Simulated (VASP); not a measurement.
Calculation: PBEsol GGA, VASP's PBE PAW potentials (set 64) (plane waves; VASP).

VASP ran on this input.

### INCAR
```
SYSTEM = ZrN
PREC = Accurate
ENCUT = 620
EDIFF = 1E-6
NELM = 100
ALGO = Normal
LREAL = .FALSE.
LASPH = .TRUE.
ISMEAR = 1
SIGMA = 0.1
GGA = PS
LMAXMIX = 4
LWAVE = .FALSE.
LCHARG = .FALSE.
IBRION = 2
ISIF = 3
NSW = 40
EDIFFG = -0.02
```

### KPOINTS
```
Automatic mesh
0
Gamma
14 14 14
```

File POSCAR:
```
ZrN
1.0
  0.0000000000   2.2770606006   2.2770606006
  2.2770606006   0.0000000000   2.2770606006
  2.2770606006   2.2770606006   0.0000000000
Zr N
1 1
Cart
  0.0000000000   0.0000000000   0.0000000000
  2.2770606006   2.2770606006   2.2770606006
```

POTCAR, in this order: Zr_sv N (PBE.64 set). Program: vasp_std.

Question: What will the output report for the number of irreducible k-points (NKPTS), largest plane-wave count, number of space-group operations, FFT grid (NGX, NGY, NGZ)?

Answer: 
```
Property                                      Result
--------------------------------------  ------------
number of irreducible k-points (NKPTS)           104
largest plane-wave count                         869
number of space-group operations                  48
FFT grid (NGX, NGY, NGZ)                28 × 28 × 28
```

The compound is ZrN in the rock salt structure. It was relaxed first. The electron count is odd and the run is not spin-polarised, which forces a metal.
